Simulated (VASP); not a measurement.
An input for the unnamed code (written as the equivalent of a VASP run, and not itself run):

Unnamed-code input:
```yaml
crystal:
  lattice:
    - [0.0000000, 3.0465117, 3.0465117]
    - [3.0014893, 0.0450223, 3.0014893]
    - [3.0014893, 3.0014893, 0.0450223]
  atoms:
    - { symbol: Li, position: [0.2500000, 0.2500000, 0.2500000] }
    - { symbol: Li, position: [0.7500000, 0.7500000, 0.7500000] }
    - { symbol: Se, position: [0.0000000, 1.0000000, 0.0000000] }
kpoints:
  mp_grid: { grid: [8, 8, 8] }
hamiltonian:
  xc: pbe
  pseudopotentials: { kind: paw }
scf:
  occupations: { method: gaussian, width: 0.05 }
  max_iter: 100
output: { forces: true, stress: true, eigenvalues: true }
```

**Question.** Translate this input to VASP (INCAR, KPOINTS, POSCAR, choice of POTCAR).

**Answer.** Several could match; the one computed here: 
**INCAR**
```
NELM  =  100   ! most electronic steps
LREAL  =  .False.
ISMEAR  =  0   ! Gaussian
LMAXMIX  =  4
LASPH  =  .True.   ! aspherical one-centre terms
EDIFF  =  1E-7
PREC  =  Accurate
ENCUT  =  600   ! plane-wave cut-off (eV)
GGA  =  PE   ! PBE
LWAVE  =  .False.
ISIF  =  2   ! forces and stress, cell fixed
SYSTEM  =  Li2Se
ALGO  =  Normal
LCHARG  =  .False.
SIGMA  =  0.05
```

### KPOINTS
```
Automatic
0
Gamma
 8 8 8
0 0 0
```

**POSCAR**
```
Li2Se
1
    0.0000000000     3.0465116689     3.0465116689
    3.0014893290     0.0450223399     3.0014893290
    3.0014893290     3.0014893290     0.0450223399
Li Se
2 1
Direct
  0.2500000000   0.2500000000   0.2500000000
  0.7500000000   0.7500000000   0.7500000000
  0.0000000000   1.0000000000   0.0000000000
```

POTCAR, in this order: Li_sv Se (PBE.64 set). Program: vasp_std.

Limits of the translation: each code has its own PAW files, so the cut-off isn't converted (ENCUT is set for VASP's; basis.ecutwfc is left out, and the unnamed code then takes the one that its files recommend); the unnamed code stops its SCF on the density residual and VASP on the energy change (EDIFF).

The compound is Li2Se in the antifluorite structure. This cell was strained or had an atom moved on purpose.
